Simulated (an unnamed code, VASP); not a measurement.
**Be5Ge: VASP beside the unnamed code**

```
Be Ge
1.0
     4.21581    0.00000    0.00000
    -2.10790    3.65100    0.00000
     0.00000    0.00000    3.20863
Be Ge
5 1
Direct
  0.33333 0.66667 0.00000
  0.66667 0.33333 0.00000
  0.50000 0.00000 0.50000
  0.50000 0.50000 0.50000
  0.00000 0.50000 0.50000
  0.00000 0.00000 0.00000
```

The cell comes from a database or a generator and needn't be the stable form of this composition.

Alike in both runs: task relaxation of cell and atoms; functional PBEsol; k mesh 6 × 6 × 6; occupations gaussian, width 0.1 eV; no spin polarisation.

|  | VASP | unnamed code |
| --- | --- | --- |
| version | VASP 6.6.1 | unnamed code |
| potentials or method | VASP PAW PBE potentials, release 64 (Be, Ge_d) | scalar-relativistic, plane waves, PAW |
| plane-wave cutoff (eV) | 600 | 420 |
| valence electrons in the cell | 24 | 24 |

```csv
,VASP,unnamed code,unnamed code less VASP
"gap on the k mesh at the Fermi level, each at its own relaxed structure (eV)",none,none,-
relaxed volume (Å³/atom),10.17,10.08,-0.089
relaxed cell length with the largest relative difference (Å),4.437,4.409,-0.0279
energy change over the relaxation (meV/atom),-163,-159,+3.9
```

A gap of «none» marks a metal or a gap that the smearing closes.

Caveats: the volume moved by over 15 % (VASP); the PAW data sets were made with another functional, which shifts forces and pressure a little (VASP).
